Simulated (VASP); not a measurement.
Output of a VASP run:

**OSZICAR**
```
       N       E                     dE             d eps       ncg     rms          rms(c)
DAV:   1     0.109993082927E+03    0.10999E+03   -0.10368E+04   432   0.113E+03
DAV:   2    -0.948934637632E+02   -0.20489E+03   -0.19912E+03   528   0.302E+02
DAV:   3    -0.113029138754E+03   -0.18136E+02   -0.17873E+02   542   0.992E+01
DAV:   4    -0.113580103523E+03   -0.55096E+00   -0.55033E+00   574   0.218E+01
DAV:   5    -0.113589356997E+03   -0.92535E-02   -0.92530E-02   548   0.226E+00    0.355E+00
DAV:   6    -0.110511118653E+03    0.30782E+01   -0.19102E+00   480   0.224E+01    0.315E+00
DAV:   7    -0.107588777057E+03    0.29223E+01   -0.77966E-01   432   0.723E+00    0.195E+00
DAV:   8    -0.107399509407E+03    0.18927E+00   -0.66727E-01   434   0.528E+00    0.419E-01
DAV:   9    -0.107652823977E+03   -0.25331E+00   -0.13518E-01   436   0.280E+00    0.441E-01
DAV:  10    -0.107667443509E+03   -0.14620E-01   -0.78116E-03   494   0.782E-01    0.355E-01
DAV:  11    -0.107666321207E+03    0.11223E-02   -0.65366E-02   432   0.186E+00    0.240E-01
DAV:  12    -0.107678923051E+03   -0.12602E-01   -0.12766E-02   432   0.969E-01    0.103E-01
DAV:  13    -0.107686766549E+03   -0.78435E-02   -0.23588E-03   432   0.390E-01    0.859E-02
DAV:  14    -0.107681720703E+03    0.50458E-02   -0.59279E-03   432   0.694E-01    0.572E-02
DAV:  15    -0.107687495366E+03   -0.57747E-02   -0.23707E-03   432   0.483E-01    0.210E-02
DAV:  16    -0.107687607469E+03   -0.11210E-03   -0.30634E-04   436   0.159E-01    0.376E-02
DAV:  17    -0.107687861720E+03   -0.25425E-03   -0.56605E-05   438   0.779E-02    0.339E-02
DAV:  18    -0.107687873648E+03   -0.11927E-04   -0.97804E-06   448   0.283E-02    0.162E-02
DAV:  19    -0.107687871531E+03    0.21166E-05   -0.16389E-05   434   0.256E-02    0.166E-02
DAV:  20    -0.107687889697E+03   -0.18166E-04   -0.68767E-06   436   0.281E-02    0.790E-03
DAV:  21    -0.107687897210E+03   -0.75131E-05   -0.14742E-06   346   0.137E-02    0.379E-03
DAV:  22    -0.107687892453E+03    0.47568E-05   -0.34214E-07   244   0.670E-03    0.260E-03
DAV:  23    -0.107687898021E+03   -0.55677E-05   -0.95101E-07   266   0.957E-03    0.730E-04
DAV:  24    -0.107687895409E+03    0.26115E-05   -0.12747E-07   222   0.470E-03    0.940E-04
DAV:  25    -0.107687896504E+03   -0.10945E-05   -0.75902E-08   222   0.263E-03    0.405E-04
DAV:  26    -0.107687895649E+03    0.85467E-06   -0.19816E-08   222   0.185E-03
   1 F= -.10768790E+03 E0= -.10768790E+03  d E =-.107688E+03
```

OUTCAR:
```
------------------------ aborting loop because EDIFF is reached ----------------------------------------
  FORCE on cell =-STRESS in cart. coord.  units (eV):
  Direction    XX          YY          ZZ          XY          YZ          ZX
  --------------------------------------------------------------------------------------
  Total       -0.0017379     -0.0017379      0.0264569     -0.0000000     -0.0000000     -0.0000000
  in kB       -0.0207265     -0.0207265      0.3155356     -0.0000000     -0.0000000     -0.0000000
  external PRESSURE =       0.0913609 kB  Pullay stress =       0.0000000 kB
  volume of cell :      134.34
      direct lattice vectors                 reciprocal lattice vectors
     2.313661903 -4.007380133  0.000000000     0.216107634 -0.124769796  0.000000000
     2.313661903  4.007380133  0.000000000     0.216107634  0.124769796  0.000000000
     0.000000000  0.000000000  7.244534568     0.000000000  0.000000000  0.138035093
 POSITION                                       TOTAL-FORCE (eV/Angst)
 -----------------------------------------------------------------------------------
      0.00000      0.00000      0.00000        -0.000000     -0.000000      0.000000
      2.31366      1.33580      1.86339        -0.000000     -0.000000     -0.009612
      2.31366     -1.33580      5.38115         0.000000      0.000000      0.009612
 -----------------------------------------------------------------------------------
    total drift:                                0.000000     -0.000000      0.000000
  FREE ENERGIE OF THE ION-ELECTRON SYSTEM (eV)
  ---------------------------------------------------
  free  energy   TOTEN  =      -107.6878956489 eV

  energy  without entropy=     -107.6878956489  energy(sigma->0) =     -107.68789565

 reached required accuracy - stopping structural energy minimisation
```
(Selected blocks of OUTCAR.)

POSCAR:
```
PbI2
1
    2.3136619030    -4.0073801331     0.0000000000
    2.3136619030     4.0073801331     0.0000000000
    0.0000000000    -0.0000000000     7.2445345680
Pb I
1 2
Direct
  0.0000000000   0.0000000000   0.0000000000
  0.3333330000   0.6666670000   0.2572128700
  0.6666670000   0.3333330000   0.7427871300
```

Write an INCAR and KPOINTS that could have produced this output.

Several could match; the one computed here: the input of the run itself, r2SCAN meta-GGA, plane waves, VASP's PBE PAW potentials (set 64).

INCAR:
```
! general
SYSTEM  = PbI2
PREC    = Accurate
ENCUT   = 400
LREAL   = F
LASPH   = T

! electronic loop
EDIFF   = 1E-6
NELM    = 100
ALGO    = Normal
LMAXMIX = 4
LMIXTAU = T

! smearing
ISMEAR  = 0
SIGMA   = 0.05

! functional
METAGGA = R2SCAN

! ions
IBRION  = 2
NSW     = 60
ISIF    = 3
EDIFFG  = -0.02

! output
LWAVE   = F
LCHARG  = F
```

File KPOINTS:
```
Automatic mesh
0
Gamma
5 5 3
0 0 0
```

POTCAR, in this order: Pb_d I (PBE.64 set). Program: vasp_std.

The compound is PbI2 in the 1T layered structure. It was relaxed first, which changed the volume by +7 %. The start is the result of an earlier pass.
